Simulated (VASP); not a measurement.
These are PBE GGA, VASP's PBE PAW potentials (set 64) (plane waves; VASP) values and carry that method's errors.

Input for VASP

INCAR:
```
SYSTEM = InN
PREC = Accurate
ENCUT = 520
EDIFF = 1E-6
NELM = 100
ALGO = Normal
LREAL = .FALSE.
LASPH = .TRUE.
ISMEAR = 0
SIGMA = 0.05
GGA = PE
LMAXMIX = 4
LWAVE = .FALSE.
LCHARG = .FALSE.
ISIF = 2
```

### KPOINTS
```
Automatic mesh
0
Gamma
11 11 11
0 0 0
```

POSCAR:
```
InN
3.5213920
  0.0000000000   0.7071067351   0.7071067351
  0.7071067351   0.0000000000   0.7071067351
  0.7071067351   0.7071067351   0.0000000000
In N
1 1
Cart
  0.0000000000   0.0000000000   0.0000000000
  0.3535533675   0.3535533675   0.3535533675
```

POTCAR, in this order: In_d N (PBE.64 set). Program: vasp_std.

Gaps are read on the run's mesh, which can miss a band edge. Unless said otherwise, spin-orbit coupling is left out, though it shifts the bands of the heavy elements here.

Task: What does the run give for the energy per atom (σ→0), pressure, band gap (on the k-mesh)?

Result: 
```json
{
  "energy per atom (σ→0)": "-5.331 eV/atom",
  "band gap (on the k-mesh)": "none (metal, semimetal or under 0.01 eV)",
  "pressure": "5.72 GPa"
}
```

File OSZICAR:
```
...
DAV:   7    -0.106779599181E+02    0.18419E-01   -0.57873E-01  1482   0.960E+00    0.220E+00
DAV:   8    -0.106646765403E+02    0.13283E-01   -0.85078E-02  1771   0.306E+00    0.626E-01
DAV:   9    -0.106612142744E+02    0.34623E-02   -0.84685E-03  2221   0.184E+00    0.203E-01
DAV:  10    -0.106616436286E+02   -0.42935E-03   -0.14618E-03  1541   0.361E-01    0.803E-02
DAV:  11    -0.106616809962E+02   -0.37368E-04   -0.57459E-05  1851   0.850E-02    0.223E-02
DAV:  12    -0.106616803787E+02    0.61752E-06   -0.27582E-05  1681   0.482E-02    0.108E-02
DAV:  13    -0.106616800087E+02    0.36999E-06   -0.30505E-06  1625   0.351E-02
   1 F= -.10661680E+02 E0= -.10661646E+02  d E =-.684468E-04
```

The compound is InN in the zinc blende structure, a metastable form; wurtzite is the usual one. The cell was not relaxed at this level. The run is one of a series of settings (KPOINTS 11×11×11 Γ-centred mesh against the base run), some of them coarse on purpose.
